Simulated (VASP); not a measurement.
# LaB6 with r2SCAN: from relaxation to properties, part 2 of 6

What structure does LaB6 take at this level, and what are its properties? The start is a cell from a database of measured crystal structures.

VASP 6.6.1; r2SCAN; plane waves and PAW (La, B).

Still holding for the runs below: This run has no spin polarisation. Its electron count is odd, so without a moment it is a metal by construction. The k-mesh is coarse for a metal.

So far. Step 2 (Relaxing cell and atoms (r2SCAN)): It ends with a largest force of 0.001 eV/Å and a pressure of 0.01 GPa. The volume lies -0.3 % from that of the database's start, which holds the thermal and zero-point expansion of its experiment.

### 3. Single point with fields (r2SCAN)

A single point on the relaxed cell gives a clean self-consistent state, with density, ELF and potential written out.

INCAR

```
SYSTEM = LaB6
PREC = Accurate
ENCUT = 420
EDIFF = 1E-06
NELM = 100
ISMEAR = 0
SIGMA = 0.05
LREAL = .FALSE.
ALGO = Normal
METAGGA = R2SCAN
LASPH = .TRUE.
NBANDS = 21
LORBIT = 11
LWAVE = .FALSE.
LCHARG = .TRUE.
ISIF = 2
LELF = .TRUE.
LVHAR = .TRUE.
```

POSCAR

```
LaB6
1.0
    4.1530570833      0.0000000000      0.0000000000
    0.0000000000      4.1530570833      0.0000000000
    0.0000000000      0.0000000000      4.1530570833
La B
1 6
Direct
    0.0000000000      0.0000000000      0.0000000000
    0.1999881361      0.5000000000      0.5000000000
    0.5000000000      0.1999881361      0.5000000000
    0.8000118639      0.5000000000      0.5000000000
    0.5000000000      0.8000118639      0.5000000000
    0.5000000000      0.5000000000      0.1999881361
    0.5000000000      0.5000000000      0.8000118639
```

KPOINTS

```
Automatic mesh
0
Gamma
5 5 5
0 0 0
```

Potentials, in the order of the species: La and B (PBE family, release 64).

The run is started by

```bash
mpirun -np 4 vasp_std
```

The program printed:

```text
[banner, memory and clock lines left out]
running    4 mpi-ranks, on    1 nodes
 distrk:  each k-point on    4 cores,    1 groups
 distr:  one band on    1 cores,    4 groups

 POSCAR found type information on POSCAR LaB
 POSCAR found :  2 types and       7 ions
 [... a notice as in an earlier step ...]

 LDA part: xc-table for (None), standard interpolation
|                                                                             |
|           W    W    AA    RRRRR   N    N  II  N    N   GGGG   !!!           |
|           W    W   A  A   R    R  NN   N  II  NN   N  G    G  !!!           |
|           W    W  A    A  R    R  N N  N  II  N N  N  G       !!!           |
|           W WW W  AAAAAA  RRRRR   N  N N  II  N  N N  G  GGG   !            |
|           WW  WW  A    A  R   R   N   NN  II  N   NN  G    G                |
|           W    W  A    A  R    R  N    N  II  N    N   GGGG   !!!           |
|                                                                             |
|     The number of bands has been changed from the values supplied in        |
|     The orbitals not found in the WAVECAR file will be initialized with     |
|     random numbers, which is usually adequate. For correlated               |
|     calculations, however, you should redo the groundstate calculation.     |
|     I found NBANDS = 21. Now, NBANDS = 24.                                  |
|                                                                             |

 POSCAR, INCAR and KPOINTS ok, starting setup
 FFT: planning ... GRIDC
 FFT: planning ... GRID_SOFT
 FFT: planning ... GRID
 WAVECAR not read
 entering main loop
       N       E                     dE             d eps       ncg     rms          rms(c)
DAV:   1     0.151491380145E+03    0.15149E+03   -0.10020E+04   536   0.130E+03
DAV:   2    -0.674353714342E+02   -0.21893E+03   -0.18988E+03   600   0.262E+02
DAV:   3    -0.870366932924E+02   -0.19601E+02   -0.19358E+02   752   0.101E+02
DAV:   4    -0.877581017806E+02   -0.72141E+00   -0.71899E+00   848   0.149E+01
DAV:   5    -0.877740363697E+02   -0.15935E-01   -0.15919E-01   696   0.188E+00    0.923E+00
DAV:   6    -0.784073481803E+02    0.93667E+01   -0.74522E+00   784   0.162E+01    0.510E+00
DAV:   7    -0.781897893494E+02    0.21756E+00   -0.44493E+00   768   0.111E+01    0.183E+00
DAV:   8    -0.782715918977E+02   -0.81803E-01   -0.13124E+00   864   0.109E+01    0.139E+00
DAV:   9    -0.782068064179E+02    0.64785E-01   -0.12258E-01   840   0.248E+00    0.738E-01
DAV:  10    -0.781806838757E+02    0.26123E-01   -0.14572E-01   800   0.289E+00    0.206E-01
DAV:  11    -0.781830102881E+02   -0.23264E-02   -0.12638E-02   784   0.711E-01    0.131E-01
DAV:  12    -0.781826465738E+02    0.36371E-03   -0.71856E-04   840   0.258E-01    0.686E-02
DAV:  13    -0.781825053994E+02    0.14117E-03   -0.16283E-03   856   0.306E-01    0.190E-02
DAV:  14    -0.781825125464E+02   -0.71470E-05   -0.99984E-05   680   0.638E-02    0.173E-02
DAV:  15    -0.781825064861E+02    0.60603E-05   -0.21325E-05   920   0.357E-02    0.894E-03
DAV:  16    -0.781825108545E+02   -0.43684E-05   -0.39087E-05   728   0.350E-02    0.720E-03
DAV:  17    -0.781825125022E+02   -0.16477E-05   -0.66568E-06   816   0.159E-02    0.373E-03
DAV:  18    -0.781825136954E+02   -0.11932E-05   -0.34907E-06   736   0.126E-02    0.143E-03
DAV:  19    -0.781825134656E+02    0.22980E-06   -0.17708E-06   568   0.591E-03
   1 F= -.78182513E+02 E0= -.78179872E+02  d E =-.528344E-02
```

The job ended after 31 s (4 MPI ranks of Intel Xeon Platinum 8259CL at 2.50GHz (Skylake/Cascade Lake), shared host; peak memory 0.47 GiB).

OUTCAR, selected parts (step 3):

```text
  LATTYP: Found a simple cubic cell.
 ALAT       =     4.1530570833

The static configuration has the point symmetry O_h .

 Found     10 irreducible k-points:

   k-points           NKPTS =     10   k-points in BZ     NKDIM =     10   number of bands    NBANDS=     24

   ENCUT  =  420.0 eV  30.87 Ry    5.56 a.u.   6.94  6.94  6.94*2*pi/ulx,y,z

   NELECT =      29.0000    total number of electrons

 E-fermi :   8.6817

 k-point     1 :       0.0000    0.0000    0.0000
  band No.  band energies     occupation
    ...
     10       1.2382      2.00000
     11       1.2382      2.00000
     12       6.7508      2.00000
     13       6.7508      2.00000
     14       6.7508      2.00000
     15       9.0171      0.00000
     16       9.0171      0.00000
     17       9.0171      0.00000
     18      10.3895      0.00000
     19      10.3895      0.00000
    ...

 k-point     2 :       0.2000    0.0000    0.0000
  band No.  band energies     occupation
    ...
     11       3.0816      2.00000
     12       5.8825      2.00000
     13       5.8825      2.00000
     14       6.8772      2.00000
     15       7.6537      2.00000
     16       9.9660      0.00000
     17       9.9660      0.00000
     18      10.5252      0.00000
     19      10.9130      0.00000
     20      10.9762      0.00000
    ...

  Total        0.0000056      0.0000056      0.0000056      0.0000000      0.0000000     -0.0000000
  in kB        0.0001247      0.0001247      0.0001247      0.0000000      0.0000000     -0.0000000
  external PRESSURE =       0.0001247 kB  Pullay stress =       0.0000000 kB

  energy-cutoff  :      420.00
  volume of cell :       71.63
      direct lattice vectors                 reciprocal lattice vectors
     4.153057083  0.000000000  0.000000000     0.240786481  0.000000000  0.000000000
     0.000000000  4.153057083  0.000000000     0.000000000  0.240786481  0.000000000
     0.000000000  0.000000000  4.153057083     0.000000000  0.000000000  0.240786481

 POSITION                                       TOTAL-FORCE (eV/Angst)
 -----------------------------------------------------------------------------------
      0.00000      0.00000      0.00000         0.000000      0.000000      0.000000
      0.83056      2.07653      2.07653         0.001496      0.000000      0.000000
      2.07653      0.83056      2.07653         0.000000      0.001496      0.000000
      3.32249      2.07653      2.07653        -0.001496      0.000000     -0.000000
      2.07653      3.32249      2.07653        -0.000000     -0.001496     -0.000000
      2.07653      2.07653      0.83056         0.000000      0.000000      0.001496
      2.07653      2.07653      3.32249        -0.000000      0.000000     -0.001496
 -----------------------------------------------------------------------------------
    total drift:                                0.000000     -0.000000     -0.000000

  FREE ENERGIE OF THE ION-ELECTRON SYSTEM (eV)
  ---------------------------------------------------
  free  energy   TOTEN  =       -78.1825134656 eV

  energy  without entropy=      -78.1772300226  energy(sigma->0) =      -78.17987174

 total charge
# of ion       s       p       d       f       tot
--------------------------------------------------
    1        1.969   5.690   0.618   0.208   8.485
    2        0.709   1.362   0.000   0.000   2.070
    3        0.709   1.362   0.000   0.000   2.070
    4        0.709   1.362   0.000   0.000   2.070
    5        0.709   1.362   0.000   0.000   2.070
    6        0.709   1.362   0.000   0.000   2.070
    7        0.709   1.362   0.000   0.000   2.070
--------------------------------------------------
tot          6.220  13.860   0.618   0.208  20.907

[... 3 parts as in an earlier step ...]

[... 6 further parts left out ...]
```

This step gave:

```yaml
scf_cycles: 19
bands: 24
free_energy_toten: -78.1825 eV
energy_at_zero_smearing: -78.1799 eV
fermi_energy: 8.682 eV
pressure: 1.25e-5 GPa
```

Valence electrons inside each PAW sphere by angular momentum. Sphere charges, by row:

| atom | s (e) | p (e) | d (e) | f (e) | tot (e) |
| --- | --- | --- | --- | --- | --- |
| La1 | 1.969 | 5.69 | 0.618 | 0.208 | 8.485 |
| B2 | 0.709 | 1.362 | 0 | 0 | 2.07 |
| B3 | 0.709 | 1.362 | 0 | 0 | 2.07 |
| B4 | 0.709 | 1.362 | 0 | 0 | 2.07 |
| B5 | 0.709 | 1.362 | 0 | 0 | 2.07 |
| B6 | 0.709 | 1.362 | 0 | 0 | 2.07 |
| B7 | 0.709 | 1.362 | 0 | 0 | 2.07 |

ELF in the ac plane at fractional y = 0.500, with atoms of B within 0.2 Å of it. It is the smooth field of the valence electrons, not physical close to the nuclei.

Values, 14 rows by 14 columns, each cell a mean:
```
0.07 0.09 0.19 0.36 0.62 0.76 0.83 0.84 0.81 0.73 0.53 0.31 0.13 0.08
0.12 0.14 0.25 0.41 0.55 0.54 0.39 0.34 0.45 0.55 0.51 0.37 0.20 0.13
0.30 0.32 0.42 0.56 0.64 0.47 0.09 0.02 0.21 0.54 0.63 0.53 0.37 0.31
0.55 0.52 0.54 0.67 0.77 0.66 0.27 0.15 0.43 0.71 0.75 0.63 0.51 0.53
0.80 0.69 0.50 0.58 0.76 0.73 0.52 0.42 0.61 0.76 0.71 0.54 0.55 0.73
0.90 0.75 0.28 0.25 0.54 0.60 0.43 0.36 0.50 0.61 0.43 0.21 0.45 0.81
0.94 0.76 0.11 0.02 0.28 0.43 0.29 0.23 0.36 0.42 0.15 0.02 0.34 0.84
0.92 0.76 0.18 0.11 0.41 0.51 0.35 0.29 0.43 0.52 0.27 0.09 0.39 0.83
0.83 0.71 0.46 0.51 0.73 0.71 0.51 0.43 0.60 0.73 0.66 0.47 0.54 0.76
0.66 0.60 0.56 0.68 0.79 0.73 0.41 0.28 0.54 0.76 0.77 0.64 0.55 0.62
0.36 0.37 0.46 0.60 0.68 0.51 0.11 0.02 0.25 0.58 0.67 0.56 0.41 0.36
0.17 0.20 0.31 0.46 0.56 0.46 0.18 0.11 0.28 0.50 0.54 0.42 0.25 0.19
0.08 0.10 0.20 0.37 0.60 0.71 0.76 0.76 0.75 0.69 0.52 0.32 0.14 0.09
0.06 0.08 0.17 0.36 0.66 0.83 0.92 0.94 0.90 0.80 0.55 0.30 0.12 0.07
```
Columns run along a (4.2 Å), rows up along c (4.2 Å). Atoms in or near the plane, at fractional coordinates: B at (0.20, 0.50), B at (0.80, 0.50), B at (0.50, 0.20), B at (0.50, 0.80).

Electrostatic potential energy in the ac plane at fractional y = 0.500, with atoms of B within 0.2 Å of it. With pseudopotentials it is smooth inside the atoms' cores, unlike the true potential.

Ten even steps from '_' (-29 eV) to '@' (1 eV), each cell a mean:
```
@@@@@@@@@@##::..==##@@@@@@@@
@@@@@@@@%%::..--__==@@@@@@@@
@@@@@@@@##__++@@..::%%@@@@@@
@@@@%%%%##::..--__==%%%%@@@@
%%##--::++**::..==**==::==##
##::__..__++######==__..__==
++__##@@__--##%%##..--@@--..
**__--==__==######::..++..::
%%**....==**==--++**::__::##
@@%%######==______++####%%@@
@@@@@@@@##..==@@..::%%@@@@@@
@@@@@@@@##..--##__--%%@@@@@@
@@@@@@@@%%**____::##@@@@@@@@
@@@@@@@@@@%%**++##%%@@@@@@@@
```
Columns run along a (4.2 Å; values clipped at the 3rd and 97th percentile), rows up along c (4.2 Å). Atoms in or near the plane, at fractional coordinates: B at (0.20, 0.50), B at (0.80, 0.50), B at (0.50, 0.20), B at (0.50, 0.80).

Valence density in the ac plane at fractional y = 0.500, with atoms of B within 0.2 Å of it. It is the smooth field of the valence electrons, not physical close to the nuclei.

Ten even steps from '_' (0.59 × 1e-1 e/Å³) to '@' (9.95 × 1e-1 e/Å³), each cell a mean:
```
______..::++%%@@##==::______
______..--++####**==::..____
____..::==**++--**++--::..__
..::::--++####**##**==--::::
====++**############**++====
####****####**++**####****##
@@@@++==##**++==++##**--##@@
%%%%++++####++++**####++##%%
++++++**######**######**++++
::::--==**##########++==--::
......::==**++==****--::....
______..--++++++**++::..____
______..::++%%@@##==::______
______..::++%%@@##==..______
```
Columns run along a (4.2 Å), rows up along c (4.2 Å). Atoms in or near the plane, at fractional coordinates: B at (0.20, 0.50), B at (0.80, 0.50), B at (0.50, 0.20), B at (0.50, 0.80).

In this run the pressure is 0.00 GPa, small enough to go on.

### 4. Band structure (r2SCAN)

The mesh alone shows little of the dispersion and can miss band extrema, so KPOINTS_OPT adds a path through the symmetry points after the self-consistent cycle.

INCAR

```
SYSTEM = LaB6
PREC = Accurate
ENCUT = 420
EDIFF = 1E-06
NELM = 100
ISMEAR = 0
SIGMA = 0.05
LREAL = .FALSE.
ALGO = Normal
METAGGA = R2SCAN
LASPH = .TRUE.
NBANDS = 32
LORBIT = 11
LWAVE = .FALSE.
LCHARG = .FALSE.
KPAR = 4
```

POSCAR is that of step 3.

KPOINTS is that of step 3.

KPOINTS_OPT

```
Line mode
12
Line-mode
Reciprocal
  0.00000000   0.00000000   0.00000000 GAMMA
  0.00000000   0.50000000   0.00000000 X

  0.00000000   0.50000000   0.00000000 X
  0.50000000   0.50000000   0.00000000 M

  0.50000000   0.50000000   0.00000000 M
  0.00000000   0.00000000   0.00000000 GAMMA

  0.00000000   0.00000000   0.00000000 GAMMA
  0.50000000   0.50000000   0.50000000 R

  0.50000000   0.50000000   0.50000000 R
  0.00000000   0.50000000   0.00000000 X

  0.50000000   0.50000000   0.00000000 M
  0.50000000   0.50000000   0.50000000 R
```

The run is started by

```bash
mpirun -np 4 vasp_std
```

The program printed:

```text
[banner, memory and clock lines left out]
running    4 mpi-ranks, on    1 nodes
 distrk:  each k-point on    1 cores,    4 groups
 distr:  one band on    1 cores,    1 groups

 POSCAR found type information on POSCAR LaB
 POSCAR found :  2 types and       7 ions
 [... a notice as in an earlier step ...]

 LDA part: xc-table for (None), standard interpolation
 POSCAR, INCAR and KPOINTS ok, starting setup
 FFT: planning ... GRIDC
 FFT: planning ... GRID_SOFT
 FFT: planning ... GRID
 WAVECAR not read
 entering main loop
       N       E                     dE             d eps       ncg     rms          rms(c)
DAV:   1     0.109549710393E+03    0.10955E+03   -0.10125E+04   808   0.985E+02
DAV:   2    -0.714343245492E+02   -0.18098E+03   -0.15051E+03   728   0.210E+02
DAV:   3    -0.868489352370E+02   -0.15415E+02   -0.14965E+02   832   0.659E+01
DAV:   4    -0.877482850089E+02   -0.89935E+00   -0.89165E+00  1096   0.137E+01
DAV:   5    -0.877746933066E+02   -0.26408E-01   -0.26391E-01   872   0.174E+00    0.922E+00
DAV:   6    -0.784408661777E+02    0.93338E+01   -0.43753E+00   984   0.121E+01    0.509E+00
DAV:   7    -0.781806077348E+02    0.26026E+00   -0.18460E+00   984   0.748E+00    0.186E+00
DAV:   8    -0.782198249739E+02   -0.39217E-01   -0.38984E-01  1016   0.618E+00    0.111E+00
DAV:   9    -0.781904926612E+02    0.29332E-01   -0.29618E-02  1000   0.136E+00    0.550E-01
DAV:  10    -0.781814310059E+02    0.90617E-02   -0.24266E-02   952   0.131E+00    0.209E-01
DAV:  11    -0.781831985413E+02   -0.17675E-02   -0.74195E-03  1032   0.536E-01    0.146E-01
DAV:  12    -0.781824875083E+02    0.71103E-03   -0.95300E-04   984   0.317E-01    0.477E-02
DAV:  13    -0.781825064391E+02   -0.18931E-04   -0.33694E-04  1024   0.116E-01    0.166E-02
DAV:  14    -0.781825124505E+02   -0.60114E-05   -0.34545E-05  1024   0.229E-02    0.175E-02
DAV:  15    -0.781825159442E+02   -0.34937E-05   -0.62680E-06   816   0.117E-02    0.155E-02
DAV:  16    -0.781825118045E+02    0.41397E-05   -0.43258E-05   864   0.330E-02    0.493E-03
DAV:  17    -0.781825127670E+02   -0.96248E-06   -0.19792E-06   808   0.760E-03
   1 F= -.78182513E+02 E0= -.78179871E+02  d E =-.528422E-02
 Start KPOINTS_OPT (optional k-point list driver)
k-point batch [1-10\72]
       N       E                     dE             ncg
DAV:   1     0.125735920585E+04   -0.88687E+03      760
DAV:   2    -0.497467353272E+03   -0.17548E+04      720
DAV:   3    -0.670034725582E+03   -0.17257E+03      792
DAV:   4    -0.679665370987E+03   -0.96306E+01      968
DAV:   5    -0.679929643018E+03   -0.26427E+00      920
DAV:   6    -0.679938458395E+03   -0.88154E-02      992
DAV:   7    -0.679938528968E+03   -0.70573E-04      904
DAV:   8    -0.679938529904E+03   -0.93556E-06      672
[...]
k-point batch [71-72\72]
       N       E                     dE             ncg
DAV:   1     0.747015486762E+04   -0.17103E+04      160
DAV:   2     0.715506474855E+04   -0.31509E+03      144
DAV:   3     0.712549226613E+04   -0.29572E+02      160
DAV:   4     0.712364009934E+04   -0.18522E+01      240
DAV:   5     0.712362025497E+04   -0.19844E-01      160
DAV:   6     0.712361888388E+04   -0.13711E-02      248
DAV:   7     0.712361887664E+04   -0.72365E-05      152
DAV:   8     0.712361887588E+04   -0.76216E-06      208
```

The job ended after 81 s (4 MPI ranks; peak memory 0.72 GiB).

OUTCAR, selected parts (step 4):

```text
The static configuration has the point symmetry O_h .

 Found     10 irreducible k-points:

   k-points           NKPTS =     10   k-points in BZ     NKDIM =     10   number of bands    NBANDS=     32

   NELECT =      29.0000    total number of electrons

 E-fermi :   8.6817

 k-point     1 :       0.0000    0.0000    0.0000
  band No.  band energies     occupation
    ...
     10       1.2381      2.00000
     11       1.2381      2.00000
     12       6.7507      2.00000
     13       6.7507      2.00000
     14       6.7507      2.00000
     15       9.0170      0.00000
     16       9.0170      0.00000
     17       9.0170      0.00000
     18      10.3897      0.00000
     19      10.3897      0.00000
    ...

 k-point     2 :       0.2000    0.0000    0.0000
  band No.  band energies     occupation
    ...
     11       3.0814      2.00000
     12       5.8823      2.00000
     13       5.8823      2.00000
     14       6.8771      2.00000
     15       7.6538      2.00000
     16       9.9659      0.00000
     17       9.9659      0.00000
     18      10.5253      0.00000
     19      10.9129      0.00000
     20      10.9762      0.00000
    ...

  Total       -0.0001054     -0.0001054     -0.0001054      0.0000000      0.0000000      0.0000000
  in kB       -0.0023584     -0.0023584     -0.0023584      0.0000000      0.0000000      0.0000000
  external PRESSURE =      -0.0023584 kB  Pullay stress =       0.0000000 kB

 POSITION                                       TOTAL-FORCE (eV/Angst)
 -----------------------------------------------------------------------------------
      0.00000      0.00000      0.00000        -0.000000      0.000000      0.000000
      0.83056      2.07653      2.07653         0.001656     -0.000000      0.000000
      2.07653      0.83056      2.07653        -0.000000      0.001656      0.000000
      3.32249      2.07653      2.07653        -0.001656      0.000000      0.000000
      2.07653      3.32249      2.07653        -0.000000     -0.001656      0.000000
      2.07653      2.07653      0.83056         0.000000     -0.000000      0.001656
      2.07653      2.07653      3.32249         0.000000      0.000000     -0.001656
 -----------------------------------------------------------------------------------
    total drift:                                0.000000     -0.000000     -0.000000

  FREE ENERGIE OF THE ION-ELECTRON SYSTEM (eV)
  ---------------------------------------------------
  free  energy   TOTEN  =       -78.1825127670 eV

  energy  without entropy=      -78.1772285464  energy(sigma->0) =      -78.17987066

[... 8 parts as in an earlier step ...]

[... 5 further parts left out ...]
```

Spin-orbit coupling is off here; with elements this heavy it splits and shifts levels by tenths of an eV or more.

Numbers from this step:

```
SCF cycles : 17
bands      : 32
pressure   : -2.36e-4 GPa
```

Electronic bands along the path, in eV, zero at the Fermi level; # counts the bands kept:

| point | #6 | #7 | #8 | #9 | #10 | #11 | #12 | #13 |
| --- | --- | --- | --- | --- | --- | --- | --- | --- |
| Γ | -7.44 | -1.93 | -1.93 | -1.93 | 0.34 | 0.34 | 0.34 | 1.71 |
| 0.55 of the way | -4.80 | -3.16 | -3.16 | -1.72 | -1.59 | 1.58 | 1.58 | 1.87 |
| X | -3.66 | -3.66 | -3.35 | -2.46 | -1.53 | 1.72 | 1.72 | 1.78 |
| 0.55 of the way | -4.53 | -4.28 | -3.49 | -3.14 | -0.49 | 1.29 | 2.27 | 2.28 |
| M | -4.66 | -4.66 | -3.02 | -3.02 | 1.26 | 1.26 | 2.30 | 2.32 |
| 0.55 of the way | -5.00 | -4.12 | -3.58 | -2.36 | 0.02 | 0.20 | 2.02 | 2.14 |
| Γ | -7.44 | -1.93 | -1.93 | -1.93 | 0.34 | 0.34 | 0.34 | 1.71 |
| 0.45 of the way | -4.84 | -4.18 | -4.18 | -3.41 | 1.15 | 1.15 | 1.17 | 2.21 |
| R | -5.00 | -2.49 | -2.49 | -2.49 | 1.75 | 2.09 | 2.09 | 2.09 |
| 0.55 of the way | -4.69 | -4.55 | -3.53 | -2.89 | 0.23 | 1.84 | 1.92 | 2.19 |
| X | -3.66 | -3.66 | -3.35 | -2.46 | -1.53 | 1.72 | 1.72 | 1.78 |
| jump to M | -4.66 | -4.66 | -3.02 | -3.02 | 1.26 | 1.26 | 2.30 | 2.32 |
| 0.55 of the way | -4.93 | -4.13 | -2.61 | -2.61 | 1.82 | 1.82 | 2.10 | 2.14 |
| R | -5.00 | -2.49 | -2.49 | -2.49 | 1.75 | 2.09 | 2.09 | 2.09 |

Of the projections kept (La, B), the largest for each band there; the rest of the weight can lie on other orbitals:

| point | #6 | #7 | #8 | #9 | #10 | #11 | #12 | #13 |
| --- | --- | --- | --- | --- | --- | --- | --- | --- |
| Γ | B 0.93 | B 0.85 | B 0.85 | B 0.85 | La 0.54 | La 0.54 | La 0.54 | La 0.74 |
| X | B 0.90 | B 0.90 | B 0.98 | La 0.59 | B 0.89 | B 0.53 | B 0.53 | La 0.98 |
| M | B 0.82 | B 0.82 | B 0.98 | B 0.98 | La 0.76 | La 0.76 | La 1.00 | La 0.97 |
| Γ | B 0.93 | B 0.85 | B 0.85 | B 0.85 | La 0.54 | La 0.54 | La 0.54 | La 0.74 |
| R | B 0.86 | B 1.00 | B 1.00 | B 1.00 | La 0.93 | La 0.98 | La 0.98 | La 0.98 |
| X | B 0.90 | B 0.90 | B 0.98 | La 0.59 | B 0.89 | B 0.53 | B 0.53 | La 0.98 |

There is no gap at this level.

(Continued in part 3 of 6.)

[Lines on the potential files, build, host, timing and source positions are cut from VASP's logs without a mark.]

[Logs are printed without paths, hosts, clocks, repeated set-up lines and the standing remarks that a program may print on its own settings, such as how far it seeks lower states.]

[Hosts, paths, dates, database ids (printed as entryN), source tags and the programs' standing remarks are cut or masked in the printed files.]

[A measured line is paired with the nearest computed mode of its activity, which favours agreement.]

[In band tables of VASP the shares of atoms and orbitals are scaled to a sum of 1 inside the atoms' spheres.]
